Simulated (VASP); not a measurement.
# How smearing and precision settings change a VASP run on LiC6

Aim: find what the smearing and precision settings change for LiC6, and what they cost. The series runs use LDA. The smearing tried: ISMEAR = 0, SIGMA = 0.01; ISMEAR = 0, SIGMA = 0.05; ISMEAR = 0, SIGMA = 0.1; ISMEAR = 0, SIGMA = 0.2; ISMEAR = 0, SIGMA = 0.5; ISMEAR = 2, SIGMA = 0.01; ISMEAR = 2, SIGMA = 0.05; ISMEAR = 2, SIGMA = 0.1; ISMEAR = 2, SIGMA = 0.2; ISMEAR = 2, SIGMA = 0.5; ISMEAR = -5. The precision settings tried: PREC = Low; PREC = Medium; PREC = Normal; PREC = Single; PREC = Accurate; LREAL = Auto; ADDGRID = .TRUE.; LASPH = .TRUE.. The start is a computed cell from the Materials Project.

Method: LDA; plane waves and PAW (Li_sv, C), in VASP 6.6.1.

**1. The starting structure**

The structure is hexagonal, space group P6/mmm (No. 191). Conventional cell: a = 4.307 Å, b = 4.307 Å, c = 3.650 Å, α = 90.00°, β = 90.00°, γ = 120.00°. Nearest to Li lie 12 C at 2.32 Å. Nearest to C lie 3 C at 1.43 to 1.44 Å and 2 Li at 2.32 Å. Farther neighbours are not listed.

**2. Smearing: ISMEAR = 0, SIGMA = 0.01**

Smearing steadies the sum over the Fermi surface at the price of an entropy term. LDA, the lowest rung, knows the local density alone.

Input file INCAR:

```
SYSTEM = LiC6
PREC = Accurate
ENCUT = 650
EDIFF = 1E-06
NELM = 100
ISMEAR = 0
SIGMA = 0.01
LREAL = .FALSE.
ALGO = Normal
GGA = CA
NBANDS = 20
LORBIT = 11
LWAVE = .FALSE.
LCHARG = .FALSE.
KPAR = 8
ISIF = 2
```

Input file POSCAR:

```
LiC6
1.0
    4.3069321529      0.0000000000      0.0000000000
   -2.1534660765      3.7299126568      0.0000000000
    0.0000000000      0.0000000000      3.6495039000
Li C
1 6
Direct
    0.0000000000      0.0000000000      0.0000000000
    0.0000000000      0.3336124000      0.5000000000
    0.6663876000      0.6663876000      0.5000000000
    0.3336124000      0.0000000000      0.5000000000
    0.0000000000      0.6663876000      0.5000000000
    0.3336124000      0.3336124000      0.5000000000
    0.6663876000      0.0000000000      0.5000000000
```

Input file KPOINTS:

```
Automatic mesh
0
Gamma
7 7 7
0 0 0
```

Potentials, in the order of the species: Li_sv and C (PBE family, release 64).

Command:

```bash
$ mpirun -np 8 vasp_std
```

Log:

```text
[banner, memory and clock lines left out]
running    8 mpi-ranks, on    1 nodes
 distrk:  each k-point on    1 cores,    8 groups
 distr:  one band on    1 cores,    1 groups

 POSCAR found type information on POSCAR LiC
 POSCAR found :  2 types and       7 ions
|                                                                             |
|           W    W    AA    RRRRR   N    N  II  N    N   GGGG   !!!           |
|           W    W   A  A   R    R  NN   N  II  NN   N  G    G  !!!           |
|           W    W  A    A  R    R  N N  N  II  N N  N  G       !!!           |
|           W WW W  AAAAAA  RRRRR   N  N N  II  N  N N  G  GGG   !            |
|           WW  WW  A    A  R   R   N   NN  II  N   NN  G    G                |
|           W    W  A    A  R    R  N    N  II  N    N   GGGG   !!!           |
|                                                                             |
|     For optimal performance we recommend to set                             |
|       NCORE = 2 up to number-of-cores-per-socket                            |
|     NCORE specifies how many cores store one orbital (NPAR=cpu/NCORE).      |
|     This setting can greatly improve the performance of VASP for DFT.       |
|     The default, NCORE=1 might be grossly inefficient on modern             |
|     multi-core architectures or massively parallel machines. Do your        |
|     Unfortunately you need to use the default for GW and RPA                |
|     calculations (for HF NCORE is supported but not extensively tested      |
|     yet).                                                                   |
|                                                                             |

|                                                                             |
|               ----> ADVICE to this user running VASP <----                  |
|                                                                             |
|     You enforced a specific xc type in the INCAR file but a different       |
|     [... a line on the potential file left out ...]
|     I HOPE YOU KNOW WHAT YOU ARE DOING!                                     |
|                                                                             |

 LDA part: xc-table for (Slater(with rela. corr.)+CA(PZ))
 , standard interpolation
 POSCAR, INCAR and KPOINTS ok, starting setup
 FFT: planning ... GRIDC
 FFT: planning ... GRID_SOFT
 FFT: planning ... GRID
 WAVECAR not read
 entering main loop
       N       E                     dE             d eps       ncg     rms          rms(c)
DAV:   1     0.109950418174E+03    0.10995E+03   -0.14883E+04  1280   0.149E+03
DAV:   2    -0.586148201727E+02   -0.16857E+03   -0.16292E+03  1732   0.277E+02
DAV:   3    -0.667783512902E+02   -0.81635E+01   -0.80947E+01  1764   0.602E+01
DAV:   4    -0.671428223984E+02   -0.36447E+00   -0.36415E+00  2336   0.107E+01
DAV:   5    -0.671460834172E+02   -0.32610E-02   -0.32607E-02  1780   0.982E-01    0.105E+01
DAV:   6    -0.640332486580E+02    0.31128E+01   -0.35806E+00  1476   0.982E+00    0.586E+00
DAV:   7    -0.632173347750E+02    0.81591E+00   -0.31237E+00  1600   0.911E+00    0.179E+00
DAV:   8    -0.632307650427E+02   -0.13430E-01   -0.22787E-01  1708   0.265E+00    0.274E-01
DAV:   9    -0.632282898347E+02    0.24752E-02   -0.13427E-02  1776   0.632E-01    0.136E-01
DAV:  10    -0.632283448736E+02   -0.55039E-04   -0.85584E-04  1848   0.182E-01    0.659E-02
DAV:  11    -0.632283330591E+02    0.11815E-04   -0.57947E-05  1740   0.527E-02    0.111E-02
DAV:  12    -0.632283331343E+02   -0.75225E-07   -0.59538E-06  2284   0.108E-02
   1 F= -.63228333E+02 E0= -.63228204E+02  d E =-.258702E-03
```

It took 8.6 s on 8 MPI ranks of AMD EPYC 7R43, shared host; peak memory 1.2 GiB; 60 s of CPU time.

Lines that name or quote the potential files are left out of all logs, and their timing lines are given in words.

Parts of OUTCAR (step 2):

```text
ion  position               nearest neighbor table
   1  0.000  0.000  0.000-   3 2.32   6 2.32   3 2.32   6 2.32   4 2.32   4 2.32   7 2.32   7 2.32
                             5 2.32   5 2.32   2 2.32   2 2.32
   2  0.000  0.334  0.500-   5 1.43   7 1.44   6 1.44   1 2.32   1 2.32
   3  0.666  0.666  0.500-   6 1.43   5 1.44   7 1.44   1 2.32   1 2.32
   4  0.334  0.000  0.500-   7 1.43   5 1.44   6 1.44   1 2.32   1 2.32
   5  0.000  0.666  0.500-   2 1.43   4 1.44   3 1.44   1 2.32   1 2.32
   6  0.334  0.334  0.500-   3 1.43   2 1.44   4 1.44   1 2.32   1 2.32
   7  0.666  0.000  0.500-   4 1.43   2 1.44   3 1.44   1 2.32   1 2.32

  LATTYP: Found a hexagonal cell.
 ALAT       =     4.3069321529
 C/A-ratio  =     0.8473557907

 Subroutine GETGRP returns: Found 24 space group operations
 (whereof 24 operations were pure point group operations)

The static configuration has the point symmetry D_6h.

 Found     32 irreducible k-points:

   k-points           NKPTS =     32   k-points in BZ     NKDIM =     32   number of bands    NBANDS=     20

   dimension x,y,z NGX =    36 NGY =   36 NGZ =   30
   dimension x,y,z NGXF=    72 NGYF=   72 NGZF=   60

   ENCUT  =  650.0 eV  47.77 Ry    6.91 a.u.   8.95  8.95  7.59*2*pi/ulx,y,z

   NELECT =      27.0000    total number of electrons

 k-points in reciprocal lattice and weights: Automatic mesh
   0.00000000  0.00000000  0.00000000       0.003
   0.14285714 -0.00000000  0.00000000       0.017
   0.28571429  0.00000000  0.00000000       0.017
   0.42857143 -0.00000000  0.00000000       0.017
   0.14285714  0.14285714  0.00000000       0.017
   0.28571429  0.14285714  0.00000000       0.035
   0.42857143  0.14285714  0.00000000       0.017
   0.28571429  0.28571429  0.00000000       0.017
   0.00000000  0.00000000  0.14285714       0.006
[...]
0.42857143  0.14285714  0.42857143       0.035
   0.28571429  0.28571429  0.42857143       0.035

 average (electrostatic) potential at core
       1 -59.3961       2 -50.1095       3 -50.1095       4 -50.1095       5 -50.1095
       6 -50.1095       7 -50.1095

 E-fermi :   6.2682

 k-point     1 :       0.0000    0.0000    0.0000
  band No.  band energies     occupation
    ...
     11       1.8959      2.00000
     12       4.8696      2.00000
     13       4.8696      2.00000
     14       5.2170      2.00000
     15       5.2170      2.00000
     16       7.5532      0.00000
     17      12.5249      0.00000
     18      12.5249      0.00000
     19      13.3603      0.00000
     20      13.3604      0.00000

 k-point     2 :       0.1429   -0.0000    0.0000
  band No.  band energies     occupation
    ...
     10       1.2783      2.00000
     11       1.5477      2.00000
     12       3.5588      2.00000
     13       3.9177      2.00000
     14       6.0694      2.00000
     15       6.5038      0.00000
     16       7.6817      0.00000
     17      12.3969      0.00000
     18      12.6057      0.00000
     19      13.1222      0.00000
    ...

 k-point     3 :       0.2857    0.0000    0.0000
  band No.  band energies     occupation
    ...
      9      -1.6978      2.00000
     10      -0.1774      2.00000
     11       0.5946      2.00000
     12       1.9624      2.00000
     13       3.1694      2.00000
     14       6.5230      0.00000
     15       8.0666      0.00000
     16       8.2379      0.00000
     17      11.4438      0.00000
     18      12.3172      0.00000
    ...

  Total       -1.6759307     -1.6759307     -0.6033860      0.0000000     -0.0000000      0.0000000
  in kB      -45.8000677    -45.8000677    -16.4894154      0.0000000     -0.0000000      0.0000000
  external PRESSURE =     -36.0298503 kB  Pullay stress =       0.0000000 kB

  energy-cutoff  :      650.00
  volume of cell :       58.63
      direct lattice vectors                 reciprocal lattice vectors
     4.306932153  0.000000000  0.000000000     0.232183829  0.134051396  0.000000000
    -2.153466076  3.729912657  0.000000000     0.000000000  0.268102793  0.000000000
     0.000000000  0.000000000  3.649503900     0.000000000  0.000000000  0.274009846

 POSITION                                       TOTAL-FORCE (eV/Angst)
 -----------------------------------------------------------------------------------
      0.00000      0.00000      0.00000        -0.000000      0.000000      0.000000
     -0.71842      1.24435      1.82475        -0.014630      0.025340      0.000000
      1.43504      2.48557      1.82475        -0.014630     -0.025340     -0.000000
      1.43685      0.00000      1.82475         0.029260      0.000000      0.000000
     -1.43504      2.48557      1.82475         0.014630     -0.025340      0.000000
      0.71842      1.24435      1.82475         0.014630      0.025340     -0.000000
      2.87009      0.00000      1.82475        -0.029260      0.000000      0.000000
 -----------------------------------------------------------------------------------
    total drift:                               -0.000000     -0.000000     -0.000000

  FREE ENERGIE OF THE ION-ELECTRON SYSTEM (eV)
  ---------------------------------------------------
  free  energy   TOTEN  =       -63.2283331343 eV

  energy  without entropy=      -63.2280744320  energy(sigma->0) =      -63.22820378

 total charge
# of ion       s       p       d       tot
------------------------------------------
    1        2.016   0.080   0.000   2.096
    2        0.831   1.797   0.000   2.628
    3        0.831   1.797   0.000   2.628
    4        0.831   1.797   0.000   2.628
    5        0.831   1.797   0.000   2.628
    6        0.831   1.797   0.000   2.628
    7        0.831   1.797   0.000   2.628
--------------------------------------------------
tot          7.001  10.864   0.000  17.865

[... 3 further parts left out ...]
```

This run has no spin polarisation. Its electron count is odd, so without a moment it is a metal by construction. The PAW data sets were made with PBE, though LDA sets exist; this is a small mismatch.

This step gave:

| Item | Value |
| --- | --- |
| SCF cycles | 12 |
| electrons | 27 |
| bands | 20 |
| irreducible k-points | 32 |
| symmetry operations | 24 |
| free energy (TOTEN) | -63.2283 eV |
| energy at zero smearing | -63.2282 eV |
| Fermi energy | 6.268 eV |
| pressure | -3.603 GPa |
| metallic | yes |

The series starts at -9.0326 eV an atom and -3.60 GPa, after 12 cycles in 8.6 s. The entropy term T·S comes to 0.04 meV an atom in size.

**3. Smearing: ISMEAR = 0, SIGMA = 0.05**

Edit INCAR of step 2 so:

```diff
@@ -6,3 +6,3 @@
 ISMEAR = 0
-SIGMA = 0.01
+SIGMA = 0.05
 LREAL = .FALSE.
```

POSCAR is that of step 2.

KPOINTS is that of step 2.

Command:

```bash
$ mpirun -np 8 vasp_std
```

Log:

```text
[banner, memory and clock lines left out]
running    8 mpi-ranks, on    1 nodes
[...]
[... a notice as in an earlier step ...]

 [... a notice as in an earlier step ...]

 LDA part: xc-table for (Slater(with rela. corr.)+CA(PZ))
 , standard interpolation
 POSCAR, INCAR and KPOINTS ok, starting setup
[...]
entering main loop
       N       E                     dE             d eps       ncg     rms          rms(c)
DAV:   1     0.109948997517E+03    0.10995E+03   -0.14883E+04  1280   0.149E+03
DAV:   2    -0.586165688994E+02   -0.16857E+03   -0.16293E+03  1732   0.277E+02
DAV:   3    -0.667789906476E+02   -0.81624E+01   -0.80899E+01  1764   0.602E+01
DAV:   4    -0.671435417135E+02   -0.36455E+00   -0.36420E+00  2336   0.107E+01
[...]
DAV:  10    -0.632296107704E+02   -0.57585E-04   -0.89665E-04  1856   0.186E-01    0.689E-02
DAV:  11    -0.632295958318E+02    0.14939E-04   -0.65384E-05  1748   0.555E-02    0.115E-02
DAV:  12    -0.632295959085E+02   -0.76651E-07   -0.64252E-06  2276   0.115E-02
   1 F= -.63229596E+02 E0= -.63228417E+02  d E =-.235841E-02
```

Wall time 9.6 s (8 MPI ranks); peak memory 1.3 GiB; 69 s of CPU time.

OUTCAR, selected parts (step 3):

```text
  Total       -1.6798768     -1.6798768     -0.6061340      0.0000000      0.0000000      0.0000000
  in kB      -45.9079059    -45.9079059    -16.5645147      0.0000000      0.0000000      0.0000000
  external PRESSURE =     -36.1267755 kB  Pullay stress =       0.0000000 kB

 POSITION                                       TOTAL-FORCE (eV/Angst)
 -----------------------------------------------------------------------------------
      0.00000      0.00000      0.00000        -0.000000     -0.000000      0.000000
     -0.71842      1.24435      1.82475        -0.011225      0.019442      0.000000
      1.43504      2.48557      1.82475        -0.011225     -0.019442      0.000000
      1.43685      0.00000      1.82475         0.022450     -0.000000      0.000000
     -1.43504      2.48557      1.82475         0.011225     -0.019442     -0.000000
      0.71842      1.24435      1.82475         0.011225      0.019442      0.000000
      2.87009      0.00000      1.82475        -0.022450     -0.000000     -0.000000
 -----------------------------------------------------------------------------------
    total drift:                               -0.000000     -0.000000     -0.000000

  FREE ENERGIE OF THE ION-ELECTRON SYSTEM (eV)
  ---------------------------------------------------
  free  energy   TOTEN  =       -63.2295959085 eV

  energy  without entropy=      -63.2272374956  energy(sigma->0) =      -63.22841670

[... 2 parts as in an earlier step ...]

[... 1 further part left out ...]
[key lines of the parts left out:]
E-fermi :   6.2906
```

Against the run before the energy at zero width moves by -0.03 meV an atom and the pressure by -0.01 GPa, after 12 cycles in 9.6 s. The entropy term T·S comes to 0.34 meV an atom in size.

**4. Smearing: ISMEAR = 0, SIGMA = 0.1**

Edit INCAR of step 3 so:

```diff
@@ -6,3 +6,3 @@
 ISMEAR = 0
-SIGMA = 0.05
+SIGMA = 0.1
 LREAL = .FALSE.
```

POSCAR is that of step 3.

KPOINTS is that of step 3.

Command:

```bash
$ mpirun -np 8 vasp_std
```

Log:

```text
[... set-up lines as in an earlier step ...]
 entering main loop
       N       E                     dE             d eps       ncg     rms          rms(c)
DAV:   1     0.109947015151E+03    0.10995E+03   -0.14883E+04  1280   0.149E+03
DAV:   2    -0.586202906988E+02   -0.16857E+03   -0.16294E+03  1732   0.277E+02
DAV:   3    -0.667810721409E+02   -0.81608E+01   -0.80824E+01  1764   0.601E+01
DAV:   4    -0.671458446990E+02   -0.36477E+00   -0.36440E+00  2336   0.107E+01
[...]
DAV:  10    -0.632334481960E+02   -0.66022E-04   -0.99857E-04  1848   0.195E-01    0.698E-02
DAV:  11    -0.632334291713E+02    0.19025E-04   -0.79948E-05  1692   0.601E-02    0.110E-02
DAV:  12    -0.632334292339E+02   -0.62578E-07   -0.58938E-06  2272   0.120E-02
   1 F= -.63233429E+02 E0= -.63228462E+02  d E =-.993422E-02
```

Elapsed: 8.6 s, on 8 MPI ranks; peak memory 1.2 GiB; 62 s of CPU time.

OUTCAR, selected parts (step 4):

```text
  Total       -1.6713922     -1.6713922     -0.6600936      0.0000000      0.0000000     -0.0000000
  in kB      -45.6760396    -45.6760396    -18.0391305      0.0000000      0.0000000     -0.0000000
  external PRESSURE =     -36.4637366 kB  Pullay stress =       0.0000000 kB

 POSITION                                       TOTAL-FORCE (eV/Angst)
 -----------------------------------------------------------------------------------
      0.00000      0.00000      0.00000         0.000000      0.000000      0.000000
     -0.71842      1.24435      1.82475        -0.001510      0.002615     -0.000000
      1.43504      2.48557      1.82475        -0.001510     -0.002615      0.000000
      1.43685      0.00000      1.82475         0.003019      0.000000      0.000000
     -1.43504      2.48557      1.82475         0.001510     -0.002615      0.000000
      0.71842      1.24435      1.82475         0.001510      0.002615     -0.000000
      2.87009      0.00000      1.82475        -0.003019     -0.000000      0.000000
 -----------------------------------------------------------------------------------
    total drift:                               -0.000000     -0.000000     -0.000000

  FREE ENERGIE OF THE ION-ELECTRON SYSTEM (eV)
  ---------------------------------------------------
  free  energy   TOTEN  =       -63.2334292339 eV

  energy  without entropy=      -63.2234950096  energy(sigma->0) =      -63.22846212

[... 2 parts as in an earlier step ...]

[... 1 further part left out ...]
[key lines of the parts left out:]
E-fermi :   6.2851
```

Against the run before the energy at zero width moves by -0.01 meV an atom and the pressure by -0.03 GPa, after 12 cycles in 8.6 s. The entropy term T·S comes to 1.42 meV an atom in size.

**5. Smearing: ISMEAR = 0, SIGMA = 0.2**

Edit INCAR of step 4 so:

```diff
@@ -6,3 +6,3 @@
 ISMEAR = 0
-SIGMA = 0.1
+SIGMA = 0.2
 LREAL = .FALSE.
```

POSCAR is that of step 4.

KPOINTS is that of step 4.

Command:

```bash
$ mpirun -np 8 vasp_std
```

Log:

```text
[... set-up lines as in an earlier step ...]
 entering main loop
       N       E                     dE             d eps       ncg     rms          rms(c)
DAV:   1     0.109941558848E+03    0.10994E+03   -0.14883E+04  1280   0.149E+03
DAV:   2    -0.586323754638E+02   -0.16857E+03   -0.16297E+03  1732   0.277E+02
DAV:   3    -0.667897984533E+02   -0.81574E+01   -0.80766E+01  1764   0.601E+01
DAV:   4    -0.671548990078E+02   -0.36510E+00   -0.36472E+00  2336   0.107E+01
[...]
DAV:  10    -0.632458291832E+02   -0.63461E-04   -0.98734E-04  1832   0.195E-01    0.721E-02
DAV:  11    -0.632458086893E+02    0.20494E-04   -0.84467E-05  1708   0.615E-02    0.116E-02
DAV:  12    -0.632458087732E+02   -0.83974E-07   -0.63662E-06  2264   0.124E-02
   1 F= -.63245809E+02 E0= -.63231356E+02  d E =-.289061E-01
```

Elapsed: 11 s, on 8 MPI ranks; peak memory 1.2 GiB.

From OUTCAR (step 5):

```text
  Total       -1.6688793     -1.6688793     -0.6971377      0.0000000      0.0000000     -0.0000000
  in kB      -45.6073661    -45.6073661    -19.0514760      0.0000000      0.0000000     -0.0000000
  external PRESSURE =     -36.7554027 kB  Pullay stress =       0.0000000 kB

 POSITION                                       TOTAL-FORCE (eV/Angst)
 -----------------------------------------------------------------------------------
      0.00000      0.00000      0.00000         0.000000     -0.000000      0.000000
     -0.71842      1.24435      1.82475         0.006357     -0.011010     -0.000000
      1.43504      2.48557      1.82475         0.006357      0.011010      0.000000
      1.43685      0.00000      1.82475        -0.012713     -0.000000     -0.000000
     -1.43504      2.48557      1.82475        -0.006357      0.011010      0.000000
      0.71842      1.24435      1.82475        -0.006357     -0.011010     -0.000000
      2.87009      0.00000      1.82475         0.012713     -0.000000      0.000000
 -----------------------------------------------------------------------------------
    total drift:                               -0.000000     -0.000000     -0.000000

  FREE ENERGIE OF THE ION-ELECTRON SYSTEM (eV)
  ---------------------------------------------------
  free  energy   TOTEN  =       -63.2458087732 eV

  energy  without entropy=      -63.2169026908  energy(sigma->0) =      -63.23135573

[... 2 parts as in an earlier step ...]

[... 1 further part left out ...]
[key lines of the parts left out:]
E-fermi :   6.2579
```

Against the run before the energy at zero width moves by -0.41 meV an atom and the pressure by -0.03 GPa, after 12 cycles in 11 s. The entropy term T·S comes to 4.13 meV an atom in size.

[end of part 1 of 4]

[Lines on the potential files, build, host, timing and source positions are cut from VASP's logs without a mark.]

[Logs are printed without paths, hosts, clocks, repeated set-up lines and the standing remarks that a program may print on its own settings, such as how far it seeks lower states.]

[Hosts, paths, dates, database ids (printed as entryN), source tags and the programs' standing remarks are cut or masked in the printed files.]

[A measured line is paired with the nearest computed mode of its activity, which favours agreement.]

[In band tables of VASP the shares of atoms and orbitals are scaled to a sum of 1 inside the atoms' spheres.]
